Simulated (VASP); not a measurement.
All values below come from PBE GGA, VASP's PBE PAW potentials (set 64) (plane waves; VASP).

A VASP calculation is set up with these files.

KPOINTS:
```
Regular mesh
0
gamma
 1 1 1
0 0 0
```

File POSCAR:
```
C32Si31
1
    8.7583314355     0.0000000000     0.0000000000
    0.0000000000     8.7583314355    -0.0000000000
   -0.0000000000    -0.0000000000     8.7583314355
Si C
31 32
Direct
  0.4966310000   0.0000130000  -0.0000290000
  0.7494390000   0.2482670000  -0.0028620000
  0.7531030000  -0.0031740000   0.2513700000
  0.0003290000   0.0013930000  -0.0007810000
  0.2530310000   0.2520900000   0.0033260000
  0.5010290000   0.5024830000   0.0032400000
  0.7527950000   0.7517770000  -0.0010530000
  0.2498480000  -0.0004430000   0.2525490000
  0.5029260000   0.2468310000   0.2510120000
  0.7468250000   0.4977260000   0.2520270000
  0.4998930000   0.0013610000   0.5020720000
  0.7491410000   0.2479330000   0.4989180000
  0.7480340000  -0.0019500000   0.7481580000
 -0.0000390000   0.4995190000   0.0016150000
  0.2481070000   0.7475140000   0.0007910000
  0.0002720000   0.2485500000   0.2472690000
  0.2500010000   0.4971340000   0.2520040000
  0.5028710000   0.7501200000   0.2474780000
 -0.0016440000   0.0005220000   0.4987190000
  0.2501400000   0.2527730000   0.4982780000
  0.7493550000   0.7468100000   0.5018390000
  0.2532180000  -0.0013180000   0.7488910000
  0.5027110000   0.2514910000   0.7512530000
  0.7522620000   0.4982430000   0.7514020000
  0.0026550000   0.7471120000   0.2520890000
 -0.0014950000   0.5024880000   0.4977880000
  0.2498360000   0.7531140000   0.5024310000
 -0.0001590000   0.2516150000   0.7490110000
  0.2512470000   0.4992820000   0.7475000000
  0.5026380000   0.7505420000   0.7477840000
 -0.0020570000   0.7527840000   0.7498180000
  0.6224800000   0.1225370000   0.1230630000
  0.8739370000   0.3727070000   0.1276050000
  0.8755010000   0.1277390000   0.3761480000
  0.1263380000   0.1272350000   0.1247640000
  0.3727270000   0.3751450000   0.1280650000
  0.6228360000   0.6232320000   0.1275690000
  0.8747490000   0.8757610000   0.1249740000
  0.3728490000   0.1262910000   0.3764000000
  0.6259500000   0.3747360000   0.3719250000
  0.8726780000   0.6225140000   0.3739880000
  0.6233950000   0.1278170000   0.6217170000
  0.8746150000   0.3749870000   0.6244110000
  0.8765760000   0.1244210000   0.8755770000
  0.1253870000   0.6236420000   0.1282390000
  0.3749440000   0.8728200000   0.1223120000
  0.1249350000   0.3759090000   0.3718210000
  0.3767750000   0.6233640000   0.3722540000
  0.6223340000   0.8773510000   0.3753170000
  0.1270070000   0.1249520000   0.6282010000
  0.3751480000   0.3750400000   0.6271540000
  0.6220630000   0.6273130000   0.6270930000
  0.8762310000   0.8778830000   0.6254140000
  0.3765890000   0.1263860000   0.8765510000
  0.6273610000   0.3759990000   0.8736420000
  0.8752470000   0.6241800000   0.8727890000
  0.1262620000   0.8747390000   0.3761290000
  0.1255480000   0.6247500000   0.6261920000
  0.3777420000   0.8717360000   0.6226360000
  0.1254430000   0.3718720000   0.8759660000
  0.3744250000   0.6266410000   0.8755800000
  0.6256310000   0.8719300000   0.8766750000
  0.1245990000   0.8724960000   0.8771170000
```

### INCAR
```
# general
SYSTEM  = C32Si31
PREC    = Normal
ENCUT   = 400
LREAL   = Auto
LASPH   = .True.
ISYM    = 0
NELECT  = 253.0

# electronic loop
EDIFF   = 1E-5
NELM    = 100
NELMIN  = 4
ALGO    = Fast

# smearing
ISMEAR  = 0
SIGMA   = 0.05

# functional
GGA     = PE

# spin
ISPIN   = 2
MAGMOM  = 63*0.0159
NUPDOWN = 1

# ions
IBRION  = 2
NSW     = 60
ISIF    = 2
EDIFFG  = -0.03

# output
LWAVE   = .False.
LCHARG  = .False.
```

POTCAR, in this order: Si C (PBE.64 set). Program: vasp_gam.

The resulting files:

**OSZICAR**
```
...
       N       E                     dE             d eps       ncg     rms          rms(c)
DAV:   1    -0.457092347665E+03   -0.20383E-02   -0.17865E-01   768   0.108E+00    0.125E-01
RMM:   2    -0.457092470316E+03   -0.12265E-03   -0.40507E-03   642   0.158E-01    0.609E-02
RMM:   3    -0.457092413265E+03    0.57051E-04   -0.77664E-04   643   0.646E-02    0.350E-02
RMM:   4    -0.457092425356E+03   -0.12091E-04   -0.23826E-04   643   0.322E-02    0.225E-02
RMM:   5    -0.457092431190E+03   -0.58344E-05   -0.42160E-05   460   0.145E-02
   4 F= -.45709243E+03 E0= -.45709243E+03  d E =-.116586E+01  mag=     1.0000
       N       E                     dE             d eps       ncg     rms          rms(c)
DAV:   1    -0.457284956513E+03   -0.19253E+00   -0.37263E+01   648   0.149E+01    0.165E+00
RMM:   2    -0.457310985594E+03   -0.26029E-01   -0.61857E-01   640   0.196E+00    0.786E-01
RMM:   3    -0.457307087779E+03    0.38978E-02   -0.11243E-01   640   0.789E-01    0.473E-01
RMM:   4    -0.457310369691E+03   -0.32819E-02   -0.36548E-02   650   0.399E-01    0.257E-01
RMM:   5    -0.457310944461E+03   -0.57477E-03   -0.61412E-03   685   0.172E-01    0.155E-01
RMM:   6    -0.457310922571E+03    0.21890E-04   -0.13251E-03   662   0.833E-02    0.709E-02
RMM:   7    -0.457310969559E+03   -0.46988E-04   -0.34991E-04   673   0.423E-02    0.228E-02
RMM:   8    -0.457310965870E+03    0.36890E-05   -0.93138E-05   622   0.208E-02
   5 F= -.45731097E+03 E0= -.45731097E+03  d E =-.218535E+00  mag=     1.0000
       N       E                     dE             d eps       ncg     rms          rms(c)
DAV:   1    -0.457311463017E+03   -0.49346E-03   -0.84460E-02   768   0.710E-01    0.832E-02
RMM:   2    -0.457311504258E+03   -0.41241E-04   -0.13654E-03   640   0.921E-02    0.380E-02
RMM:   3    -0.457311494775E+03    0.94831E-05   -0.26381E-04   640   0.377E-02    0.244E-02
RMM:   4    -0.457311502384E+03   -0.76092E-05   -0.79039E-05   584   0.185E-02
   6 F= -.45731150E+03 E0= -.45731150E+03  d E =-.219071E+00  mag=     1.0000
       N       E                     dE             d eps       ncg     rms          rms(c)
DAV:   1    -0.457400814663E+03   -0.89320E-01   -0.20004E+01   648   0.106E+01    0.116E+00
RMM:   2    -0.457420833712E+03   -0.20019E-01   -0.29410E-01   640   0.133E+00    0.554E-01
RMM:   3    -0.457421041539E+03   -0.20783E-03   -0.47268E-02   641   0.521E-01    0.336E-01
RMM:   4    -0.457422214530E+03   -0.11730E-02   -0.15076E-02   649   0.260E-01    0.165E-01
RMM:   5    -0.457422519374E+03   -0.30484E-03   -0.29600E-03   701   0.113E-01    0.992E-02
RMM:   6    -0.457422550875E+03   -0.31501E-04   -0.45504E-04   667   0.490E-02    0.440E-02
RMM:   7    -0.457422565719E+03   -0.14844E-04   -0.12472E-04   638   0.259E-02    0.112E-02
RMM:   8    -0.457422568020E+03   -0.23010E-05   -0.27014E-05   433   0.128E-02
   7 F= -.45742257E+03 E0= -.45742257E+03  d E =-.111066E+00  mag=     1.0000
       N       E                     dE             d eps       ncg     rms          rms(c)
DAV:   1    -0.457425601844E+03   -0.30361E-02   -0.11352E+00   688   0.251E+00    0.285E-01
RMM:   2    -0.457426765276E+03   -0.11634E-02   -0.16855E-02   640   0.318E-01    0.134E-01
RMM:   3    -0.457426798278E+03   -0.33002E-04   -0.27323E-03   641   0.125E-01    0.841E-02
RMM:   4    -0.457426859810E+03   -0.61532E-04   -0.83564E-04   652   0.609E-02    0.461E-02
RMM:   5    -0.457426873679E+03   -0.13870E-04   -0.16454E-04   669   0.270E-02    0.267E-02
RMM:   6    -0.457426876455E+03   -0.27754E-05   -0.27078E-05   423   0.124E-02
   8 F= -.45742688E+03 E0= -.45742688E+03  d E =-.115374E+00  mag=     1.0000
       N       E                     dE             d eps       ncg     rms          rms(c)
DAV:   1    -0.457449604443E+03   -0.22731E-01   -0.90949E+00   656   0.735E+00    0.810E-01
RMM:   2    -0.457457153468E+03   -0.75490E-02   -0.14218E-01   640   0.938E-01    0.378E-01
RMM:   3    -0.457456386159E+03    0.76731E-03   -0.23216E-02   644   0.371E-01    0.228E-01
RMM:   4    -0.457457003860E+03   -0.61770E-03   -0.69048E-03   648   0.180E-01    0.118E-01
RMM:   5    -0.457457144115E+03   -0.14025E-03   -0.12900E-03   697   0.773E-02    0.715E-02
RMM:   6    -0.457457156286E+03   -0.12171E-04   -0.22525E-04   658   0.346E-02    0.345E-02
RMM:   7    -0.457457163991E+03   -0.77049E-05   -0.65502E-05   578   0.179E-02
   9 F= -.45745716E+03 E0= -.45745716E+03  d E =-.302875E-01  mag=     1.0000
       N       E                     dE             d eps       ncg     rms          rms(c)
DAV:   1    -0.457457516686E+03   -0.36040E-03   -0.10354E-01   752   0.787E-01    0.897E-02
RMM:   2    -0.457457594357E+03   -0.77670E-04   -0.16048E-03   640   0.996E-02    0.405E-02
RMM:   3    -0.457457582552E+03    0.11805E-04   -0.26151E-04   642   0.394E-02    0.248E-02
RMM:   4    -0.457457588102E+03   -0.55502E-05   -0.73626E-05   584   0.188E-02
  10 F= -.45745759E+03 E0= -.45745759E+03  d E =-.307116E-01  mag=     1.0000
       N       E                     dE             d eps       ncg     rms          rms(c)
DAV:   1    -0.457465228176E+03   -0.76456E-02   -0.19737E+00   640   0.360E+00    0.387E-01
RMM:   2    -0.457467087810E+03   -0.18596E-02   -0.37555E-02   640   0.487E-01    0.183E-01
RMM:   3    -0.457466910793E+03    0.17702E-03   -0.65973E-03   644   0.193E-01    0.109E-01
RMM:   4    -0.457466984682E+03   -0.73889E-04   -0.18966E-03   660   0.944E-02    0.639E-02
RMM:   5    -0.457467033236E+03   -0.48554E-04   -0.35064E-04   674   0.418E-02    0.333E-02
RMM:   6    -0.457467037569E+03   -0.43333E-05   -0.69316E-05   570   0.195E-02
  11 F= -.45746704E+03 E0= -.45746704E+03  d E =-.944947E-02  mag=     1.0000
       N       E                     dE             d eps       ncg     rms          rms(c)
DAV:   1    -0.457467090762E+03   -0.57526E-04   -0.10982E-02   768   0.269E-01    0.292E-02
RMM:   2    -0.457467099439E+03   -0.86776E-05   -0.20024E-04   640   0.359E-02    0.139E-02
RMM:   3    -0.457467097686E+03    0.17533E-05   -0.33063E-05   447   0.139E-02    0.837E-03
RMM:   4    -0.457467097759E+03   -0.72578E-07   -0.76227E-06   378   0.647E-03
  12 F= -.45746710E+03 E0= -.45746710E+03  d E =-.950966E-02  mag=     1.0000
       N       E                     dE             d eps       ncg     rms          rms(c)
DAV:   1    -0.457469087914E+03   -0.19902E-02   -0.48692E-01   672   0.185E+00    0.184E-01
RMM:   2    -0.457469159739E+03   -0.71825E-04   -0.74307E-03   640   0.215E-01    0.800E-02
RMM:   3    -0.457469054227E+03    0.10551E-03   -0.14873E-03   642   0.888E-02    0.411E-02
RMM:   4    -0.457469073773E+03   -0.19547E-04   -0.36635E-04   654   0.425E-02    0.262E-02
RMM:   5    -0.457469085146E+03   -0.11372E-04   -0.67732E-05   554   0.191E-02    0.135E-02
RMM:   6    -0.457469085817E+03   -0.67141E-06   -0.13694E-05   392   0.856E-03
  13 F= -.45746909E+03 E0= -.45746909E+03  d E =-.198806E-02  mag=     1.0000
       N       E                     dE             d eps       ncg     rms          rms(c)
DAV:   1    -0.457469149872E+03   -0.64726E-04   -0.11080E-02   736   0.279E-01    0.276E-02
RMM:   2    -0.457469151215E+03   -0.13432E-05   -0.16211E-04   640   0.320E-02    0.121E-02
RMM:   3    -0.457469148406E+03    0.28085E-05   -0.31236E-05   438   0.131E-02    0.634E-03
RMM:   4    -0.457469148685E+03   -0.27833E-06   -0.63339E-06   379   0.605E-03
  14 F= -.45746915E+03 E0= -.45746915E+03  d E =-.205093E-02  mag=     1.0000
       N       E                     dE             d eps       ncg     rms          rms(c)
DAV:   1    -0.457469523631E+03   -0.37523E-03   -0.59601E-02   672   0.648E-01    0.686E-02
RMM:   2    -0.457469566382E+03   -0.42751E-04   -0.11734E-03   640   0.862E-02    0.321E-02
RMM:   3    -0.457469557850E+03    0.85321E-05   -0.21768E-04   640   0.352E-02    0.167E-02
RMM:   4    -0.457469560342E+03   -0.24921E-05   -0.56459E-05   545   0.168E-02
  15 F= -.45746956E+03 E0= -.45746956E+03  d E =-.411658E-03  mag=     1.0000
```

OUTCAR:
```
------------------------ aborting loop because EDIFF is reached ----------------------------------------
  FORCE on cell =-STRESS in cart. coord.  units (eV):
  Direction    XX          YY          ZZ          XY          YZ          ZX
  --------------------------------------------------------------------------------------
  Total       10.9961708     11.0055828     10.9926874     -0.2909044      0.3292012     -0.2872129
  in kB       26.2233355     26.2457809     26.2150284     -0.6937400      0.7850691     -0.6849365
  external PRESSURE =      26.2280483 kB  Pullay stress =       0.0000000 kB
  volume of cell :      671.84
      direct lattice vectors                 reciprocal lattice vectors
     8.758331436  0.000000000  0.000000000     0.114176999  0.000000000  0.000000000
     0.000000000  8.758331436  0.000000000     0.000000000  0.114176999  0.000000000
     0.000000000  0.000000000  8.758331436     0.000000000  0.000000000  0.114176999
  FREE ENERGIE OF THE ION-ELECTRON SYSTEM (eV)
  ---------------------------------------------------
  free  energy   TOTEN  =      -457.4695603421 eV

  energy  without entropy=     -457.4695603421  energy(sigma->0) =     -457.46956034

 reached required accuracy - stopping structural energy minimisation
```
(Selected blocks of OUTCAR.)

**CONTCAR**
```
C32Si31
   1.00000000000000
     8.7583314355000006    0.0000000000000000    0.0000000000000000
     0.0000000000000000    8.7583314355000006    0.0000000000000000
     0.0000000000000000    0.0000000000000000    8.7583314355000006
  Si              C
    31    32
Direct
     0.4999528960520291    0.9996947358770363    0.0000742859668763
     0.7500169718986133    0.2498787796153216    0.0002922755308440
     0.7501595330755916    0.9999301588034959    0.2502965308478450
     0.0002115868798665    0.9998114478427562    0.0001152735680348
     0.2500919281538102    0.2500062647324234    0.9998306221486374
     0.5000813882721024    0.4999146318218514    0.0001565948244961
     0.7501074734288103    0.7499677959695290    0.9998349050308672
     0.2499486724563978    0.9994680153061539    0.2503428700680676
     0.4991784796660707    0.2496191046203073    0.2501334020585767
     0.7500708679445144    0.5007853696473547    0.2501168338255369
     0.5001009528045146    0.9998497464613569    0.5002529760242715
     0.7502464190256006    0.2498056297286451    0.5011645799663252
     0.7499060517753985    0.9994949016747455    0.7502431049409994
     0.0002228624965631    0.4999355521289188    0.0001828027164831
     0.2501364113670824    0.7496743220684194    0.0005091946036928
     0.0000089867833613    0.2499660674761996    0.2502285690083850
     0.2513514025145313    0.4996994337859710    0.2516703716339447
     0.5002518001942906    0.7488228614961393    0.2515538334620882
     0.0002154108092654    0.9997140570579391    0.5003451607691436
     0.2511280855704460    0.2511949376814867    0.5001100969364878
     0.7486544400382481    0.7487352232309754    0.5001387560561997
     0.2502931670353475    0.0000861037029559    0.7500973889783970
     0.5002385219163367    0.2513436888055718    0.7490858316478182
     0.7488959736712304    0.4997665638315927    0.7491746768405878
     0.0004862928778099    0.7497860940478078    0.2504528780465898
     0.0001802758937666    0.4999378108593396    0.5002358562152251
     0.2513427781309687    0.7487567274374592    0.5003772616097917
     0.0004876908525665    0.2499531963450271    0.7502944922517283
     0.2510827557807080    0.5000246819787232    0.7491638071838237
     0.5000210400404366    0.7487076258834603    0.7492474946765112
     0.9998729512098968    0.7498631541206253    0.7500715847469234
     0.6252804613847793    0.1237095365863511    0.1241843442340163
     0.8760141189199584    0.3746996061561360    0.1242429108847558
     0.8761784055590879    0.1239056886744347    0.3750839540691416
     0.1250780609595636    0.1248680034473258    0.1251577622421214
     0.3747613543166648    0.3744441621647240    0.1251904781739878
     0.6254218792499056    0.6253773501039609    0.1250918429778507
     0.8753026523108034    0.8748407983727884    0.1252523615802482
     0.3745380859258146    0.1247354363871843    0.3749241178641414
     0.6401049038940951    0.3596839813366632    0.3600910427025113
     0.8750394491402151    0.6252078996732814    0.3749702728828506
     0.6254331608611716    0.1249068645815603    0.6256141774217076
     0.8752538959638040    0.3745476886727427    0.6256764344282456
     0.8751114506386499    0.1247537581868979    0.8752563881706910
     0.1243173200815720    0.6248242675428599    0.1246002065681805
     0.3749001804195197    0.8756499692051173    0.1244474863391875
     0.1248971663902472    0.3745142414861882    0.3748479438052748
     0.3631833761286876    0.6368983181238553    0.3632827597198619
     0.6254978333731974    0.8751396606966967    0.3748562358548956
     0.1243631473780278    0.1240280180561995    0.6253598227858914
     0.3628856074646846    0.3629003714900659    0.6373571697726343
     0.6372007469518760    0.6369742000153459    0.6375267091829300
     0.8757896303441201    0.8756934391044718    0.6252938430351992
     0.3751037563933636    0.1241329225587125    0.8759792222021680
     0.6255122679113541    0.3745382447429642    0.8754537896100694
     0.8760079951252174    0.6249649713433314    0.8760660822669954
     0.1242074500619133    0.8756839455663055    0.3753719948048765
     0.1249924780277616    0.6253099231563366    0.6255594817151831
     0.3748713517871470    0.8749378182092630    0.6256545849579161
     0.1241511641332060    0.3749148959277370    0.8761867592556303
     0.3746446674511145    0.6251880732025047    0.8754113814138461
     0.6250639670837180    0.8757199048049125    0.8761721575241679
     0.1251929457525988    0.8748383563834868    0.8752369693676100
```

At this cut-off the stress carries a Pulay error, which pulls relaxed volumes low. The cell is charged, with a uniform compensating background. The supercell is sampled at Γ alone, which is coarse: total energies, pressure and levels can be off, energies of defects by several tenths of an eV.

The cell is a supercell of SiC (zinc blende) with one Si vacancy, charge -1: an endpoint for the hop of a Si atom into the vacancy. NUPDOWN holds it in a doublet. The ground state of this vacancy is a quartet (spin 3/2), so the energy and geometry here are those of a higher, low-spin state.
